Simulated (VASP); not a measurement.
Here is the system:

```
Pb
1.0
    3.55613     0.00000     0.00000
   -1.77807     3.07970     0.00000
    0.00000     0.00000    26.85408
Pb
4
Cartesian
  0.00000   0.00000   9.13290
  1.77807   1.02657  11.89463
  0.00000   2.05314  14.95945
  0.00000   0.00000  17.72118
```

The numbers are results of PBE GGA, VASP's PBE PAW potentials (set 64) (plane waves; VASP), not measurements. Settings: PREC = Normal, 400 eV cut-off, 9×9×1 Γ-centred mesh, first-order Methfessel-Paxton smearing of 0.10 eV, potentials Pb_d.

Unless said otherwise, spin-orbit coupling is left out, though it shifts the bands of the heavy elements here.

### Question
What does the run give for the energy per atom (σ→0), band gap (on the k-mesh) with the smallest direct gap where there is one?

### Answer

```
Quantity                                                     Value
------------------------  ----------------------------------------
band gap (on the k-mesh)  none (metal, semimetal or under 0.01 eV)
energy per atom (σ→0)                               -3.484 eV/atom
```

Total energies compare only between runs with the same potentials, cut-off and functional.

The cell is a thin slab with vacuum, built from Pb (fcc): (111) face.
